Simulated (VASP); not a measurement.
Calculation: PBE GGA, VASP's PBE PAW potentials (set 64) (plane waves; VASP).

VASP input:

INCAR:
```
SYSTEM=HfO2
PREC=Accurate; ENCUT=520; LREAL=.FALSE.
LASPH=.TRUE.
EDIFF=1E-6; NELM=100; ALGO=Normal
IMIX=1; AMIX=1.0; BMIX=1.0
LMAXMIX=6
ISMEAR=0; SIGMA=0.05
GGA=PE
ISIF=2
LWAVE=.FALSE.; LCHARG=.FALSE.
```

File POSCAR:
```
HfO2
1.0
  0.0000000000   2.5400000000   2.5400000000
  2.5400000000   0.0000000000   2.5400000000
  2.5400000000   2.5400000000   0.0000000000
Hf O
1 2
Cart
  0.0000000000   0.0000000000   0.0000000000
  1.2700000000   1.2700000000   1.2700000000
  3.8100000000   3.8100000000   3.8100000000
```

KPOINTS:
```
Automatic mesh
0
Gamma
8 8 8
0 0 0
```

POTCAR, in this order: Hf_pv O (PBE.64 set). Program: vasp_std.

Output

OSZICAR:
```
...
DAV:  12    -0.462582442680E+03    0.19693E+03   -0.83355E+03  1408   0.410E+02    0.143E+03
DAV:  13    -0.800710431100E+03   -0.33813E+03   -0.15743E+04  1431   0.572E+02    0.143E+03
DAV:  14    -0.462270711397E+03    0.33844E+03   -0.89288E+03  1496   0.369E+02    0.147E+03
DAV:  15    -0.813910309729E+03   -0.35164E+03   -0.15773E+04  1430   0.574E+02    0.147E+03
DAV:  16    -0.471041720554E+03    0.34287E+03   -0.91876E+03  1522   0.370E+02    0.144E+03
DAV:  17    -0.820909940693E+03   -0.34987E+03   -0.15892E+04  1442   0.585E+02    0.144E+03
DAV:  18    -0.474980669773E+03    0.34593E+03   -0.92584E+03  1530   0.371E+02    0.149E+03
DAV:  19    -0.832727908621E+03   -0.35775E+03   -0.16116E+04  1487   0.580E+02    0.149E+03
DAV:  20    -0.476488495055E+03    0.35624E+03   -0.92623E+03  1531   0.373E+02    0.148E+03
DAV:  21    -0.834732046750E+03   -0.35824E+03   -0.16107E+04  1464   0.578E+02    0.148E+03
DAV:  22    -0.483235499803E+03    0.35150E+03   -0.93730E+03  1533   0.376E+02    0.147E+03
DAV:  23    -0.843864335540E+03   -0.36063E+03   -0.16274E+04  1488   0.576E+02    0.147E+03
DAV:  24    -0.483396381542E+03    0.36047E+03   -0.94237E+03  1532   0.377E+02    0.147E+03
DAV:  25    -0.842562690726E+03   -0.35917E+03   -0.16252E+04  1481   0.575E+02    0.147E+03
DAV:  26    -0.477789574288E+03    0.36477E+03   -0.93188E+03  1530   0.376E+02    0.147E+03
DAV:  27    -0.836282594047E+03   -0.35849E+03   -0.16197E+04  1473   0.576E+02    0.147E+03
DAV:  28    -0.479947796641E+03    0.35633E+03   -0.93610E+03  1523   0.374E+02    0.147E+03
DAV:  29    -0.844910169159E+03   -0.36496E+03   -0.16274E+04  1478   0.577E+02    0.147E+03
DAV:  30    -0.486553883813E+03    0.35836E+03   -0.94405E+03  1531   0.378E+02    0.145E+03
DAV:  31    -0.838556715474E+03   -0.35200E+03   -0.16068E+04  1468   0.577E+02    0.145E+03
DAV:  32    -0.479560535525E+03    0.35900E+03   -0.93659E+03  1552   0.375E+02    0.146E+03
DAV:  33    -0.837742594805E+03   -0.35818E+03   -0.16158E+04  1478   0.574E+02    0.146E+03
DAV:  34    -0.479999639168E+03    0.35774E+03   -0.93351E+03  1523   0.374E+02    0.145E+03
DAV:  35    -0.831138962476E+03   -0.35114E+03   -0.16082E+04  1479   0.579E+02    0.145E+03
DAV:  36    -0.475616769449E+03    0.35552E+03   -0.92924E+03  1523   0.374E+02    0.148E+03
DAV:  37    -0.833630688160E+03   -0.35801E+03   -0.16093E+04  1441   0.580E+02    0.148E+03
DAV:  38    -0.475946686482E+03    0.35768E+03   -0.92822E+03  1522   0.372E+02    0.147E+03
DAV:  39    -0.830211032654E+03   -0.35426E+03   -0.15990E+04  1462   0.574E+02    0.147E+03
DAV:  40    -0.479460485138E+03    0.35075E+03   -0.93299E+03  1547   0.375E+02    0.146E+03
DAV:  41    -0.845972515211E+03   -0.36651E+03   -0.16299E+04  1478   0.577E+02    0.146E+03
DAV:  42    -0.487265763473E+03    0.35871E+03   -0.94637E+03  1543   0.378E+02    0.147E+03
DAV:  43    -0.850086245713E+03   -0.36282E+03   -0.16428E+04  1547   0.575E+02    0.147E+03
DAV:  44    -0.482520733536E+03    0.36757E+03   -0.93990E+03  1532   0.379E+02    0.144E+03
DAV:  45    -0.838602145540E+03   -0.35608E+03   -0.16207E+04  1475   0.580E+02    0.144E+03
DAV:  46    -0.487239783805E+03    0.35136E+03   -0.94397E+03  1534   0.376E+02    0.145E+03
DAV:  47    -0.845404784351E+03   -0.35817E+03   -0.16317E+04  1467   0.577E+02    0.145E+03
DAV:  48    -0.486738847678E+03    0.35867E+03   -0.94711E+03  1548   0.375E+02    0.146E+03
DAV:  49    -0.852226648224E+03   -0.36549E+03   -0.16399E+04  1524   0.577E+02    0.146E+03
DAV:  50    -0.490722389416E+03    0.36150E+03   -0.95155E+03  1540   0.381E+02    0.145E+03
DAV:  51    -0.849034335528E+03   -0.35831E+03   -0.16345E+04  1509   0.574E+02    0.145E+03
DAV:  52    -0.484419506571E+03    0.36461E+03   -0.94529E+03  1546   0.378E+02    0.147E+03
DAV:  53    -0.840396611593E+03   -0.35598E+03   -0.16218E+04  1480   0.576E+02    0.147E+03
DAV:  54    -0.489519888784E+03    0.35088E+03   -0.94789E+03  1532   0.376E+02    0.145E+03
DAV:  55    -0.842155502380E+03   -0.35264E+03   -0.16316E+04  1509   0.578E+02    0.145E+03
DAV:  56    -0.481701877566E+03    0.36045E+03   -0.93681E+03  1532   0.373E+02    0.146E+03
DAV:  57    -0.840848551149E+03   -0.35915E+03   -0.16256E+04  1480   0.576E+02    0.146E+03
DAV:  58    -0.494453757078E+03    0.34639E+03   -0.95041E+03  1555   0.379E+02    0.144E+03
DAV:  59    -0.840387774491E+03   -0.34593E+03   -0.16339E+04  1503   0.581E+02    0.144E+03
DAV:  60    -0.497326588746E+03    0.34306E+03   -0.95141E+03  1525   0.376E+02    0.144E+03
DAV:  61    -0.836758621461E+03   -0.33943E+03   -0.16264E+04  1478   0.579E+02    0.144E+03
DAV:  62    -0.615244739497E+03    0.22151E+03   -0.10723E+04  1554   0.383E+02    0.144E+03
DAV:  63    -0.839736008537E+03   -0.22449E+03   -0.16402E+04  1483   0.587E+02    0.144E+03
DAV:  64    -0.261183909990E+04   -0.17721E+04   -0.28340E+04  1553   0.384E+02    0.143E+03
DAV:  65    -0.835089886920E+03    0.17767E+04   -0.16571E+04  1534   0.583E+02    0.144E+03
DAV:  66    -0.792478058576E+03    0.42612E+02   -0.12535E+04  1519   0.396E+02    0.140E+03
DAV:  67    -0.835008555784E+03   -0.42530E+02   -0.16550E+04  1504   0.581E+02    0.140E+03
DAV:  68    -0.773108457903E+03    0.61900E+02   -0.12299E+04  1546   0.389E+02    0.145E+03
DAV:  69    -0.843062759816E+03   -0.69954E+02   -0.16809E+04  1506   0.582E+02    0.145E+03
DAV:  70    -0.206019569758E+04   -0.12171E+04   -0.25195E+04  1548   0.395E+02    0.141E+03
DAV:  71    -0.834210650013E+03    0.12260E+04   -0.17067E+04  1518   0.590E+02    0.141E+03
DAV:  72    -0.189234906991E+04   -0.10581E+04   -0.23449E+04  1533   0.405E+02    0.140E+03
DAV:  73    -0.825480663453E+03    0.10669E+04   -0.17022E+04  1483   0.596E+02    0.140E+03
DAV:  74    -0.511099020059E+04   -0.42855E+04   -0.55369E+04  1561   0.413E+02    0.137E+03
DAV:  75    -0.825993215785E+03    0.42850E+04   -0.17473E+04  1521   0.598E+02    0.137E+03
DAV:  76    -0.663511710544E+04   -0.58091E+04   -0.69861E+04  1545   0.431E+02    0.137E+03
DAV:  77    -0.818591744064E+03    0.58165E+04   -0.17707E+04  1481   0.596E+02    0.137E+03
DAV:  78    -0.129052087391E+05   -0.12087E+05   -0.13154E+05  1564   0.438E+02    0.134E+03
DAV:  79    -0.825530905622E+03    0.12080E+05   -0.18073E+04  1516   0.605E+02    0.134E+03
DAV:  80    -0.213670090165E+05   -0.20541E+05   -0.20996E+05  1548   0.456E+02    0.133E+03
DAV:  81    -0.869408037803E+03    0.20498E+05   -0.18441E+04  1498   0.611E+02    0.133E+03
DAV:  82    -0.487807637386E+05   -0.47911E+05   -0.47592E+05  1555   0.466E+02    0.128E+03
DAV:  83    -0.798855466017E+03    0.47982E+05   -0.18125E+04  1485   0.629E+02    0.128E+03
DAV:  84    -0.127276477705E+05   -0.11929E+05   -0.13003E+05  1524   0.495E+02    0.126E+03
DAV:  85    -0.973605467613E+03    0.11754E+05   -0.19610E+04  1470   0.636E+02    0.125E+03
DAV:  86    -0.245560764747E+05   -0.23582E+05   -0.24935E+05  1526   0.483E+02    0.128E+03
DAV:  87    -0.774720693984E+03    0.23781E+05   -0.18284E+04  1471   0.645E+02    0.128E+03
DAV:  88    -0.202887720438E+05   -0.19514E+05   -0.20181E+05  1531   0.490E+02    0.126E+03
DAV:  89    -0.104109051241E+04    0.19248E+05   -0.20748E+04  1495   0.638E+02    0.125E+03
DAV:  90    -0.128016790607E+05   -0.11761E+05   -0.13120E+05  1512   0.503E+02    0.123E+03
DAV:  91    -0.967351054919E+03    0.11834E+05   -0.19637E+04  1479   0.652E+02    0.123E+03
DAV:  92    -0.164088288848E+05   -0.15441E+05   -0.16817E+05  1528   0.524E+02    0.126E+03
DAV:  93    -0.868799470040E+03    0.15540E+05   -0.19128E+04  1476   0.636E+02    0.126E+03
DAV:  94    -0.573943581058E+05   -0.56526E+05   -0.57492E+05  1549   0.513E+02    0.117E+03
DAV:  95    -0.947327321106E+03    0.56447E+05   -0.20424E+04  1494   0.662E+02    0.117E+03
DAV:  96    -0.148612473303E+05   -0.13914E+05   -0.15210E+05  1496   0.546E+02    0.122E+03
DAV:  97    -0.958368066830E+03    0.13903E+05   -0.20093E+04  1507   0.665E+02    0.123E+03
DAV:  98    -0.550189717840E+05   -0.54061E+05   -0.54970E+05  1539   0.533E+02    0.115E+03
DAV:  99    -0.851381030961E+03    0.54168E+05   -0.19765E+04  1465   0.687E+02    0.114E+03
DAV: 100    -0.973500486103E+04   -0.88836E+04   -0.10088E+05  1481   0.578E+02
   1 F= -.97350049E+04 E0= -.97350047E+04  d E =-.254238E-03
```

**OUTCAR**
```
------------------------ aborting loop EDIFF was not reached (unconverged)  ----------------------------
  FORCE on cell =-STRESS in cart. coord.  units (eV):
  Direction    XX          YY          ZZ          XY          YZ          ZX
  --------------------------------------------------------------------------------------
  Total      674.5138735    674.5138735    674.5138735     -0.0000000     -0.0000000      0.0000000
  in kB    32973.9005377  32973.9005377  32973.9005377     -0.0000000     -0.0000000      0.0000000
  external PRESSURE =   32973.9005377 kB  Pullay stress =       0.0000000 kB
  volume of cell :       32.77
      direct lattice vectors                 reciprocal lattice vectors
     0.000000000  2.540000000  2.540000000    -0.196850394  0.196850394  0.196850394
     2.540000000  0.000000000  2.540000000     0.196850394 -0.196850394  0.196850394
     2.540000000  2.540000000  0.000000000     0.196850394  0.196850394 -0.196850394
 POSITION                                       TOTAL-FORCE (eV/Angst)
 -----------------------------------------------------------------------------------
      0.00000      0.00000      0.00000        -0.000000      0.000000      0.000000
      1.27000      1.27000      1.27000         0.000000     -0.000000     -0.000000
      3.81000      3.81000      3.81000         0.000000      0.000000      0.000000
 -----------------------------------------------------------------------------------
    total drift:                                0.000000      0.000000      0.000000
  FREE ENERGIE OF THE ION-ELECTRON SYSTEM (eV)
  ---------------------------------------------------
  free  energy   TOTEN  =     -9735.0048610306 eV

  energy  without entropy=    -9735.0046067922  energy(sigma->0) =    -9735.00473391
```
(Selected blocks of OUTCAR.)

File stdout:
```
...
 -----------------------------------------------------------------------------
|                                                                             |
|           W    W    AA    RRRRR   N    N  II  N    N   GGGG   !!!           |
|           W    W   A  A   R    R  NN   N  II  NN   N  G    G  !!!           |
|           W    W  A    A  R    R  N N  N  II  N N  N  G       !!!           |
|           W WW W  AAAAAA  RRRRR   N  N N  II  N  N N  G  GGG   !            |
|           WW  WW  A    A  R   R   N   NN  II  N   NN  G    G                |
|           W    W  A    A  R    R  N    N  II  N    N   GGGG   !!!           |
|                                                                             |
|     The electronic self-consistency was not achieved in the given           |
|     number of steps (NELM). The forces and other quantities evaluated       |
|     might not be reliable so examine the results carefully. If you find     |
|     spurious results, we suggest increasing NELM, if you were close to      |
|     convergence or switching to a different ALGO or adjusting the           |
|     density mixing parameters otherwise.                                    |
|                                                                             |
 -----------------------------------------------------------------------------

 -----------------------------------------------------------------------------
|                                                                             |
|           W    W    AA    RRRRR   N    N  II  N    N   GGGG   !!!           |
|           W    W   A  A   R    R  NN   N  II  NN   N  G    G  !!!           |
|           W    W  A    A  R    R  N N  N  II  N N  N  G       !!!           |
|           W WW W  AAAAAA  RRRRR   N  N N  II  N  N N  G  GGG   !            |
|           WW  WW  A    A  R   R   N   NN  II  N   NN  G    G                |
|           W    W  A    A  R    R  N    N  II  N    N   GGGG   !!!           |
|                                                                             |
|     Your highest band is occupied at some k-points! Unless you are          |
|     performing a calculation for an insulator or semiconductor, without     |
|     unoccupied bands, you have included TOO FEW BANDS!! Please increase     |
|     the parameter NBANDS in file INCAR to ensure that the highest band      |
|     is unoccupied at all k-points. It is always recommended to include      |
|     a few unoccupied bands to accelerate the convergence of                 |
|     molecular-dynamics runs (even for insulators or semiconductors),        |
|     since the presence of unoccupied bands improves wavefunction            |
|     prediction and helps to suppress 'band-crossings'.                      |
|                                                                             |
 -----------------------------------------------------------------------------

   1 F= -.97350049E+04 E0= -.97350047E+04  d E =-.254238E-03
```

The run did not converge; its last values are not results.

The compound is HfO2 in the fluorite structure, the high-temperature cubic form, which is unstable at 0 K; the monoclinic form is the stable one. The cell was not relaxed at this level. The run is one of a series of settings (AMIX = 1.0, BMIX = 1.0, IMIX = 1 against the base run), some of them coarse on purpose. VASP's warning that the highest band is occupied comes from the diverged band energies, not from a lack of bands: the 15 bands are more than enough for the 22 valence electrons of this insulator.
